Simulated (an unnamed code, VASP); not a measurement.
## Cross-check of Te2Mo (2H-MoTe2 bilayer, 3R (AB)) between VASP and the unnamed code

One calculation is typed for both programs; each brings its own data sets. How far apart do they land? The cell is taken from a series of runs on this material, whose earlier steps may have relaxed, scaled, displaced or heated it; both programs get it as it stands.

Program: the unnamed code. Level of theory: plane waves, with VASP 6.6.1 beside it; PBE with D3(BJ). Results are calculated unless marked as measured.

### 1. Starting point

The cell holds 6 atoms: 4 Te and 2 Mo. Cell: a = 3.505 Å, b = 3.505 Å, c = 28.488 Å, α = 90.0°, β = 90.0°, γ = 120.0°. Vacuum lies along c.

### 2. The unnamed code: single point, PBE with D3(BJ)

The unnamed code runs on its default PAW (the set named soft_2) files.

With cell and atoms fixed, the geometry can't cause a difference; cores, projectors, grids and the points listed under the comparison can.

Input file input.yaml:

```yaml
crystal:
  lattice:
    - [3.5049339946, 0.0, 0.0]
    - [-1.7524669973, 3.0353618779, 0.0]
    - [0.0, 0.0, 28.4875965139]
  atoms:
    - { symbol: Te, position: [0.3333333333, 0.6666666667, 0.3159269683] }
    - { symbol: Mo, position: [0.0, 0.0, 0.3796903731] }
    - { symbol: Te, position: [0.3333333333, 0.6666666667, 0.4432918512] }
    - { symbol: Te, position: [0.6666666667, 0.3333333333, 0.55666225] }
    - { symbol: Mo, position: [0.3333333333, 0.6666666667, 0.6204099254] }
    - { symbol: Te, position: [0.6666666667, 0.3333333333, 0.6840730317] }
kpoints:
  mp_grid: { grid: [18, 18, 1] }
  band_path:
    path: [[0, 0, 0], [0.5, 0, 0], [0.33333333, 0.33333333, 0], [0, 0, 0]]
    npoints: 16
hamiltonian:
  xc: pbe
  dispersion: d3bj
scf:
  occupations: { method: fermi_dirac, width: 0.02585 }
  convergence: { dr2_threshold: 1.0e-10 }
efield:
  axis: 3
  dipole_correction: true
  ramp_position: 0.97
  ramp_width: 0.06
  amplitude: 0
output:
  dos: { projected: true, e_range: [-6, 5] }
  write_potential: true
  write_density: true
  volumetric_format: npy
  elf: true
```

Launch:

```sh
$ dft run input.yaml --threads 4 --pin off --max-ram 8192MiB --backend cpu --events-out ev --progress --plain --runs-dir out
```

Numbers of over 12 decimals in the logs are rounded to 6 here.

The program printed:

```text
Engine: dft, x86_64-unknown-linux-gnu
Pseudopotentials: kind: paw
Pseudopotential: Te, paw, valence charge 16, recommended cutoff 420 eV (normal), Te.paw
Pseudopotential: Mo, paw, valence charge 14, recommended cutoff 420 eV (normal), Mo.paw
Functional definition: PBE
  parameter kappa = 0.804
  parameter beta = 0.066725
  exchange = pbe_x(kappa = kappa, mu = beta*pi^2/3)
  correlation = pbe_c(beta = beta)
Crystal: 6 atoms, lattice volume = 303.072 Å³
Basis set: ecut = 420 eV, 5897 PW (Γ)
Bands: 56, of which v1, the nominal top of the filled ones, is band 46 counted from 1 (45 counted from 0)
Symmetry: 6 space group operations
Space group: P3m1 (ITA 156), of the structure as read, at distance tolerance 6.7e-5 Å
k-points: 37 of 324 (time reversal used)
Non-local potential: Te, projectors of the file, l = 0: 2, l = 1: 2, l = 2: 2, l = 3: 2
Non-local potential: Mo, projectors of the file, l = 0: 3, l = 1: 2, l = 2: 2, l = 3: 1
PAW form: soft (Blöchl's): semilocal exchange-correlation on the pseudo side does not see the compensation charge
PAW one-centre angular grid: Te, 590 points (default); XC on 64 Gauss nodes
PAW one-centre angular grid: Mo, 590 points (default); XC on 64 Gauss nodes
Initial density: superposition of atomic densities (neutral atoms: chi_scale 0, normalization atom), corrected by the library's trained network
Initial wavefunctions: pseudopotential atomic-orbital guess
Functional: x = pbe(κ = 0.804, μ = 0.219515), c = pbe(β = 0.066725)
SCF iter   1: F=—  HF=-37836.201511 eV  |F-HF|=—  |Δ(HF+E_count)|=         —  Δρ=3.34e-3  dr2=9.16e-2  ethr=1.77e-3  p=0.004 e·Å  D=2.09e-3 V/Å  ΔV_dip=-0.06 eV  dr2_dipole=1.90e-6  V_vac-E_F(+/−)=4.20/4.26 eV  ⟨swp⟩=11.8  Hψ=9533  notcnv=0  defer=7
efield: sawtooth ramp at fractional position 0.9700 (set: `efield.ramp_position`, or a place that a band, a saddle search or an elastic batch's reference lends), width 0.0600; the density the first Hamiltonian is built on has a dipole p = 0.004 e·Å; the dipole correction subtracts the counter field D = 2.09e-3 V/Å, which shifts the + side's vacuum level by -0.06 eV against the − side's; the planar-averaged density in the ramp window peaks in size at 3.7e-5 e/Å³
preconditioner: auto → Resta (q_TF=auto, 2.237 Å⁻¹)  ε∞=4.0  [insulator: Δε(μ)=0.839 eV  Ē_g=7.333 eV  σ=0.026 eV  W_gap=1.00  n_scr=62 (ndim 8)  ℏωp=12.8 eV  f_vac=0.506  D(μ)=0.00/eV (n_scr^D=0)  ε∞_Penn≈4.0  vacuum switching on, ρ_ref=3.9e-3 e/Å³]
SCF iter   2: F=—  HF=-37836.206307 eV  |F-HF|=—  |Δ(HF+E_count)|=   4.80e-3  Δρ=2.05e-3  dr2=5.81e-2  ethr=9.96e-5  p=0.004 e·Å  D=2.13e-3 V/Å  ΔV_dip=-0.06 eV  dr2_dipole=5.40e-5  V_vac-E_F(+/−)=4.36/4.42 eV  ⟨swp⟩=3.1  Hψ=3351  notcnv=0  defer=118
SCF iter   3: F=—  HF=-37836.203366 eV  |F-HF|=—  |Δ(HF+E_count)|=   2.94e-3  Δρ=1.43e-3  dr2=2.53e-3  ethr=6.32e-5  p=0.004 e·Å  D=2.61e-3 V/Å  ΔV_dip=-0.07 eV  dr2_dipole=3.00e-7  V_vac-E_F(+/−)=4.25/4.32 eV  ⟨swp⟩=2.5  Hψ=2558  notcnv=0  defer=118
SCF iter   4: F=—  HF=-37836.206127 eV  |F-HF|=—  |Δ(HF+E_count)|=   2.76e-3  Δρ=1.79e-4  dr2=1.58e-4  ethr=2.76e-6  p=0.004 e·Å  D=2.45e-3 V/Å  ΔV_dip=-0.07 eV  dr2_dipole=3.54e-5  V_vac-E_F(+/−)=4.21/4.28 eV  ⟨swp⟩=2.1  Hψ=2784  notcnv=0  defer=118
SCF iter   5: F=—  HF=-37836.206165 eV  |F-HF|=—  |Δ(HF+E_count)|=   3.81e-5  Δρ=9.25e-5  dr2=1.23e-4  ethr=1.72e-7  p=0.005 e·Å  D=3.25e-3 V/Å  ΔV_dip=-0.09 eV  dr2_dipole=4.28e-5  V_vac-E_F(+/−)=4.19/4.29 eV  ⟨swp⟩=2.9  Hψ=3340  notcnv=0  defer=118
SCF iter   6: F=—  HF=-37836.206162 eV  |F-HF|=—  |Δ(HF+E_count)|=   3.03e-6  Δρ=3.52e-5  dr2=7.94e-6  ethr=1.34e-7  p=0.005 e·Å  D=2.90e-3 V/Å  ΔV_dip=-0.08 eV  dr2_dipole=1.17e-6  V_vac-E_F(+/−)=4.20/4.28 eV  ⟨swp⟩=1.9  Hψ=2103  notcnv=0  defer=118
SCF iter   7: F=—  HF=-37836.206317 eV  |F-HF|=—  |Δ(HF+E_count)|=   1.54e-4  Δρ=2.41e-5  dr2=5.23e-6  ethr=8.63e-9  p=0.005 e·Å  D=2.81e-3 V/Å  ΔV_dip=-0.08 eV  dr2_dipole=2.84e-10  V_vac-E_F(+/−)=4.20/4.28 eV  ⟨swp⟩=2.1  Hψ=2526  notcnv=0  defer=118
SCF iter   8: F=—  HF=-37836.206317 eV  |F-HF|=—  |Δ(HF+E_count)|=   4.52e-7  Δρ=1.11e-5  dr2=1.36e-6  ethr=5.68e-9  p=0.005 e·Å  D=2.83e-3 V/Å  ΔV_dip=-0.08 eV  dr2_dipole=2.40e-8  V_vac-E_F(+/−)=4.20/4.28 eV  ⟨swp⟩=2.0  Hψ=2475  notcnv=0  defer=118
SCF iter   9: F=—  HF=-37836.206317 eV  |F-HF|=—  |Δ(HF+E_count)|=   3.02e-9  Δρ=4.22e-6  dr2=1.77e-7  ethr=1.48e-9  p=0.005 e·Å  D=2.82e-3 V/Å  ΔV_dip=-0.08 eV  dr2_dipole=1.39e-9  V_vac-E_F(+/−)=4.20/4.28 eV  ⟨swp⟩=2.0  Hψ=2220  notcnv=0  defer=118
SCF iter  10: F=—  HF=-37836.206317 eV  |F-HF|=—  |Δ(HF+E_count)|=   1.17e-8  Δρ=1.15e-6  dr2=1.11e-8  ethr=1.93e-10  p=0.005 e·Å  D=2.82e-3 V/Å  ΔV_dip=-0.08 eV  dr2_dipole=1.40e-10  V_vac-E_F(+/−)=4.19/4.27 eV  ⟨swp⟩=2.0  Hψ=2530  notcnv=0  defer=118
SCF iter  11: F=—  HF=-37836.206317 eV  |F-HF|=—  |Δ(HF+E_count)|=  3.35e-10  Δρ=5.74e-7  dr2=5.24e-9  ethr=1.21e-11  p=0.005 e·Å  D=2.81e-3 V/Å  ΔV_dip=-0.08 eV  dr2_dipole=3.27e-10  V_vac-E_F(+/−)=4.19/4.27 eV  ⟨swp⟩=2.0  Hψ=2617  notcnv=0  defer=118
SCF iter  12: F=—  HF=-37836.206317 eV  |F-HF|=—  |Δ(HF+E_count)|=  4.37e-10  Δρ=2.48e-7  dr2=5.09e-10  ethr=5.69e-12  p=0.005 e·Å  D=2.81e-3 V/Å  ΔV_dip=-0.08 eV  dr2_dipole=7.57e-11  V_vac-E_F(+/−)=4.19/4.27 eV  ⟨swp⟩=2.0  Hψ=2314  notcnv=0  defer=118
SCF iter  13: F=-37836.206317 eV  HF=-37836.206317 eV  |F-HF|=8.00e-11  |Δ(HF+E_count)|=  1.46e-10  Δρ=7.22e-8  dr2=2.64e-11  ethr=1.00e-12  p=0.005 e·Å  D=2.81e-3 V/Å  ΔV_dip=-0.08 eV  dr2_dipole=4.33e-13  V_vac-E_F(+/−)=4.19/4.27 eV  ⟨swp⟩=12.7  Hψ=6402  notcnv=0
SCF 1 converged in 13 iterations: F = -37836.206317 eV  dr2 = 2.64e-11
  greatest PAW one-centre occupation: 0.998 electrons in one spin orbital (limit 2), on the Mo atom at site 4 (counted from 0), in its partial waves of l = 0
NSCF: frozen V_eff on 49 k-points
efield: sawtooth ramp at fractional position 0.9700 (kept from the solve that this one continues, or follows in the run), width 0.0600; the density the first Hamiltonian is built on has a dipole p = 0.005 e·Å; the dipole correction subtracts the counter field D = 2.81e-3 V/Å, which shifts the + side's vacuum level by -0.08 eV against the − side's; the planar-averaged density in the ramp window peaks in size at 6.4e-6 e/Å³
WARN: The output density's exchange-correlation potential varies sharply where the density is thin. Do not read a vacuum level from v_tot or v_xc, or from such a field of the output density. On a cell that repeats whose density bears no net charge and no dipole along the vacuum's axis use v_es (v_loc + v_h of the components); under efield.dipole_correction with no amplitude use v_es + v_field, which holds any externa [...]
SCF converged after 13 iterations
Free energy (F): -37836.206317 eV
Harris-Foulkes:  -37836.206317 eV  (|F-HF|=8.00e-11)
Internal energy: -37836.206317 eV  (E = F + TS)
E sigma→0 (E₀):  -37836.206317 eV
Fermi energy:    4.252733 eV
Dipole field:    D = 0.002813 V/Å  (p = 0.004712 e·Å, saw-weighted, corrected)
Work function:   Φ+ = 4.1944 eV   Φ− = 4.2745 eV
Levels:          The Fermi level and band energies are counted from a zero that moves with the ramp; work functions are not
--- Per-component energies (eV) ---
  E_band       = -1941.257459
  E_kinetic    = 1609.620627
  E_local      = -106910.670499  (includes V_loc(G=0)·N_el)
  E_nonlocal   = -952.624214
  E_hartree    = 53499.978425
  E_xc         = -865.950216
  E_vxc        = -877.141026  (∫ρ·V_xc dr)
  E_paw        = -25053.946215  (= ΣΔE_a)
  E_vpaw       = -1810.398830  (= ΣTr[D̂ρ^β])
  E_aug_tail   = -0.000628  (compensation charges beyond the density's cutoff)
  E_efield     = 0.000007  (sawtooth field / dipole correction)
  E_vefield    = -0.000040  (∫n·V_field dr)
  E_ewald      = 40840.227997
  E_disp       = -2.841601  (pairwise vdW)
  E_smearing   = -0.000000  (= −TS)
  E_closure    = -0.000000  (closes the sum)
  Σ components = -37836.206317   (vs F -37836.206317, Δ=0.00e0)
--- Band table (eV; the first three rows and the last of 37) ---
  k-point 0: bands = [... 42 lower, 2.8570, 2.8570, 2.9388, 3.8272, 6.7184, 6.7184, 6.8775, 6.8775, ... 6 higher]
  k-point 1: bands = [... 42 lower, 2.7974, 2.8868, 2.9771, 3.8172, 6.5227, 6.6703, 6.7219, 6.7956, ... 6 higher]
  k-point 2: bands = [... 42 lower, 2.7358, 2.9387, 3.0143, 3.7335, 6.1368, 6.1931, 6.2582, 6.3880, ... 6 higher]
  k-point 36: bands = [... 42 lower, 1.7576, 1.9016, 3.6038, 3.6998, 4.8000, 4.8577, 5.3789, 5.4416, ... 6 higher]
```

Wall time 54 s (4 threads of Intel Xeon at 2.50GHz (Skylake/Cascade Lake), shared host); peak memory 1.1 GiB.

### 3. VASP: single point, PBE with D3(BJ)

The same cell, functional, mesh and smearing now go to VASP, with its own data sets.

Lines of VASP's logs that name or quote its potential files are left out.

Input file INCAR:

```
SYSTEM = Te2Mo
PREC = Accurate
ENCUT = 400
EDIFF = 1E-06
NELM = 120
ISMEAR = -1
SIGMA = 0.02585
LREAL = .FALSE.
ALGO = Normal
GGA = PE
IVDW = 12
NBANDS = 32
LASPH = .TRUE.
LORBIT = 11
LWAVE = .FALSE.
LCHARG = .FALSE.
ISIF = 2
LDIPOL = .TRUE.
IDIPOL = 3
DIPOL = 0.5 0.5 0.5
LVHAR = .TRUE.
GGA_COMPAT = .FALSE.
EFERMI = MIDGAP
NELMDL = -8
KPAR = 2
```

Input file POSCAR:

```
Te2Mo
1.0
    3.5049339946      0.0000000000      0.0000000000
   -1.7524669973      3.0353618779      0.0000000000
    0.0000000000      0.0000000000     28.4875965139
Te Mo
4 2
Direct
    0.3333333333      0.6666666667      0.3159269683
    0.3333333333      0.6666666667      0.4432918512
    0.6666666667      0.3333333333      0.5566622500
    0.6666666667      0.3333333333      0.6840730317
    0.0000000000      0.0000000000      0.3796903731
    0.3333333333      0.6666666667      0.6204099254
```

Input file KPOINTS:

```
Automatic mesh
0
Gamma
18 18 1
0 0 0
```

Potentials, in the order of the species: Te and Mo_sv (PBE family, release 64).

Launch:

```sh
$ mpirun -np 2 vasp_std
```

The program printed:

```text
[banner, memory and clock lines left out]
running    2 mpi-ranks, on    1 nodes
 distrk:  each k-point on    1 cores,    2 groups
 distr:  one band on    1 cores,    1 groups

 POSCAR found type information on POSCAR TeMo
 POSCAR found :  2 types and       6 ions
 LDA part: xc-table for (Slater+PW92), standard interpolation
 POSCAR, INCAR and KPOINTS ok, starting setup
 FFT: planning ... GRIDC
 FFT: planning ... GRID_SOFT
 FFT: planning ... GRID
 WAVECAR not read
 entering main loop
       N       E                     dE             d eps       ncg     rms          rms(c)
DAV:   1     0.348329411817E+03    0.34833E+03   -0.23262E+04  3008   0.108E+03
DAV:   2    -0.136640605698E+02   -0.36199E+03   -0.35499E+03  3128   0.271E+02
DAV:   3    -0.363560702613E+02   -0.22692E+02   -0.22380E+02  2960   0.611E+01
DAV:   4    -0.372265478616E+02   -0.87048E+00   -0.86621E+00  3456   0.114E+01
DAV:   5    -0.372406950122E+02   -0.14147E-01   -0.14140E-01  3120   0.168E+00
DAV:   6    -0.372411164261E+02   -0.42141E-03   -0.42132E-03  3456   0.242E-01
DAV:   7    -0.372411261454E+02   -0.97193E-05   -0.97187E-05  3136   0.403E-02
DAV:   8    -0.372411264724E+02   -0.32698E-06   -0.32682E-06  2616   0.640E-03    0.217E+01
DAV:   9    -0.364518865275E+02    0.78924E+00   -0.76673E+00  2624   0.141E+01    0.884E+00
DAV:  10    -0.364851868951E+02   -0.33300E-01   -0.84104E+00  2576   0.121E+01    0.660E+00
DAV:  11    -0.359605697764E+02    0.52462E+00   -0.19103E+00  2720   0.642E+00    0.310E+00
DAV:  12    -0.359691539634E+02   -0.85842E-02   -0.38686E-01  3056   0.274E+00    0.146E+00
DAV:  13    -0.359523227499E+02    0.16831E-01   -0.76138E-02  2840   0.138E+00    0.398E-01
DAV:  14    -0.359522054747E+02    0.11728E-03   -0.56139E-03  3248   0.376E-01    0.255E-01
[...]
DAV:  22    -0.359523252822E+02   -0.24365E-04   -0.12712E-06  2120   0.338E-03    0.151E-02
DAV:  23    -0.359523662811E+02   -0.40999E-04   -0.19350E-06  1840   0.388E-03    0.552E-03
DAV:  24    -0.359523801989E+02   -0.13918E-04   -0.83153E-07  1904   0.307E-03    0.198E-03
DAV:  25    -0.359523870872E+02   -0.68883E-05   -0.49231E-07  1680   0.232E-03    0.258E-03
DAV:  26    -0.359523892561E+02   -0.21689E-05   -0.13587E-07  1608   0.114E-03    0.196E-03
DAV:  27    -0.359523907562E+02   -0.15002E-05   -0.15555E-07  1664   0.809E-04    0.125E-03
DAV:  28    -0.359523938671E+02   -0.31109E-05   -0.16295E-07  1528   0.154E-03    0.109E-03
DAV:  29    -0.359523944025E+02   -0.53543E-06   -0.21831E-08  1296   0.509E-04
   1 F= -.38793566E+02 E0= -.38793566E+02  d E =-.282048E-08
```

Parts of OUTCAR (step 3):

```text
ion  position               nearest neighbor table
   1  0.333  0.667  0.316-   5 2.72   5 2.72   5 2.72   2 3.63
   2  0.333  0.667  0.443-   5 2.72   5 2.72   5 2.72   1 3.63
   3  0.667  0.333  0.557-   6 2.72   6 2.72   6 2.72   4 3.63
   4  0.667  0.333  0.684-   6 2.72   6 2.72   6 2.72   3 3.63
   5  0.000  0.000  0.380-   2 2.72   2 2.72   2 2.72   1 2.72   1 2.72   1 2.72
   6  0.333  0.667  0.620-   4 2.72   4 2.72   4 2.72   3 2.72   3 2.72   3 2.72

  LATTYP: Found a hexagonal cell.
 ALAT       =     3.5049339946
 C/A-ratio  =     8.1278553484

 Subroutine GETGRP returns: Found  6 space group operations
 (whereof  6 operations were pure point group operations)

The static configuration has the point symmetry C_3v.

 Found     37 irreducible k-points:

   k-points           NKPTS =     37   k-points in BZ     NKDIM =     37   number of bands    NBANDS=     32

   dimension x,y,z NGX =    24 NGY =   24 NGZ =  192
   dimension x,y,z NGXF=    48 NGYF=   48 NGZF=  384

   ENCUT  =  400.0 eV  29.40 Ry    5.42 a.u.   5.72  5.72 46.46*2*pi/ulx,y,z

   NELECT =      52.0000    total number of electrons

 k-points in reciprocal lattice and weights: Automatic mesh
   0.00000000  0.00000000  0.00000000       0.003
   0.05555556 -0.00000000  0.00000000       0.019
   0.11111111 -0.00000000  0.00000000       0.019
   0.16666667  0.00000000  0.00000000       0.019
   0.22222222  0.00000000  0.00000000       0.019
   0.27777778  0.00000000  0.00000000       0.019
   0.33333333 -0.00000000  0.00000000       0.019
   0.38888889 -0.00000000  0.00000000       0.019
   0.44444444  0.00000000  0.00000000       0.019
[...]
0.33333333  0.27777778  0.00000000       0.037
   0.33333333  0.33333333  0.00000000       0.006

 dipolmoment           0.000000      0.000000     -0.004667 electrons x Angstroem

 average (electrostatic) potential at core
       1 -92.6039       2 -92.6353       3 -92.7059       4 -92.6830       5 -79.8533
       6 -79.9265

 E-fermi :   2.1141

 k-point     1 :       0.0000    0.0000    0.0000
  band No.  band energies     occupation
    ...
     22       0.6353      2.00000
     23       0.7080      2.00000
     24       0.7080      2.00000
     25       0.7958      2.00000
     26       1.6907      2.00000
     27       4.5812      0.00000
     28       4.5812      0.00000
     29       4.7396      0.00000
     30       4.7396      0.00000
     31       4.9180      0.00000
    ...

 k-point     2 :       0.0556   -0.0000    0.0000
  band No.  band energies     occupation
    ...
     22       0.6473      2.00000
     23       0.6485      2.00000
     24       0.7420      2.00000
     25       0.8337      2.00000
     26       1.6813      2.00000
     27       4.3844      0.00000
     28       4.5323      0.00000
     29       4.5854      0.00000
     30       4.6606      0.00000
     31       4.7611      0.00000
    ...

 k-point     3 :       0.1111   -0.0000    0.0000
  band No.  band energies     occupation
    ...
     22       0.4863      2.00000
     23       0.5904      2.00000
     24       0.7976      2.00000
     25       0.8722      2.00000
     26       1.5990      2.00000
     27       3.9969      0.00000
     28       4.0557      0.00000
     29       4.1199      0.00000
     30       4.2496      0.00000
     31       4.4424      0.00000
    ...

 Edisp (eV)   -2.84117

  Total      -0.18318    -0.18318    -0.10823     0.00000    -0.00000    -0.00000
  in kB      -0.96837    -0.96837    -0.57213     0.00000    -0.00000    -0.00000
  external pressure =       -0.84 kB  Pullay stress =        0.00 kB

  energy-cutoff  :      400.00
  volume of cell :      303.07
      direct lattice vectors                 reciprocal lattice vectors
     3.504933995  0.000000000  0.000000000     0.285312078  0.164725005  0.000000000
    -1.752466997  3.035361878  0.000000000     0.000000000  0.329450010  0.000000000
     0.000000000  0.000000000 28.487596514     0.000000000  0.000000000  0.035102996

 POSITION                                       TOTAL-FORCE (eV/Angst)
 -----------------------------------------------------------------------------------
     -0.00000      2.02357      9.00000        -0.000000     -0.000000     -0.015606
     -0.00000      2.02357     12.62832        -0.000000      0.000000      0.015938
      1.75247      1.01179     15.85797        -0.000000     -0.000000     -0.015682
      1.75247      1.01179     19.48760         0.000000     -0.000000      0.015573
      0.00000      0.00000     10.81647         0.000000     -0.000000     -0.002122
     -0.00000      2.02357     17.67399         0.000000      0.000000      0.001899
 -----------------------------------------------------------------------------------
    total drift:                                0.000001     -0.000000      0.000201

  FREE ENERGIE OF THE ION-ELECTRON SYSTEM (eV)
  ---------------------------------------------------
  free  energy   TOTEN  =       -38.7935662630 eV

  energy  without entropy=      -38.7935662602  energy(sigma->0) =      -38.79356626

 vacuum level on the upper side and lower side of the slab         6.314         6.393

 total charge
# of ion       s       p       d       tot
------------------------------------------
    1        1.384   1.983   0.062   3.428
    2        1.386   1.982   0.066   3.434
    3        1.389   1.976   0.066   3.430
    4        1.384   1.983   0.062   3.429
    5        2.254   6.148   3.990  12.392
    6        2.254   6.148   3.989  12.391
--------------------------------------------------
tot         10.051  20.219   8.234  38.504

[... 3 further parts left out ...]
```

### 4. Side by side

Known differences besides the potentials themselves: the data sets hold 92 valence electrons in the unnamed code (on its default PAW (the set named soft_2) files) and 52 in VASP; the cutoff is 420 eV in the unnamed code and 400 eV in VASP. Total energies have different zeros and are not compared.

Both answers:

| quantity | unnamed code | VASP | difference |
| --- | --- | --- | --- |
| gap on the k mesh (eV) | 0.873 | 0.867 | +0.006 |

A gap on the mesh is an upper bound, since the band edges may lie between its points. Where the cell holds vacuum, a pressure given here is an average over it and none of the material.

### 5. Results

* difference in gap on the k mesh (single point, PBE with D3(BJ)): 0.0057 eV

The difference in gap on the k mesh is 0.0057 eV (single point, PBE with D3(BJ)), within the 0.08 eV picked in this series as the mark of a large difference. The data sets hold unlike numbers of valence electrons (92 in the unnamed code and 52 in VASP), so part of the differences may come from the potentials. How closely two codes agree says nothing of how well the functional describes the real material.

[Lines on the potential files, build, host, timing and source positions are cut from VASP's logs without a mark.]

[Logs are printed without paths, hosts, clocks, repeated set-up lines and the standing remarks that a program may print on its own settings, such as how far it seeks lower states.]

[Hosts, paths, dates, database ids (printed as entryN), source tags and the programs' standing remarks are cut or masked in the printed files.]

[VASP runs that did not converge can be left out without a line of their own.]
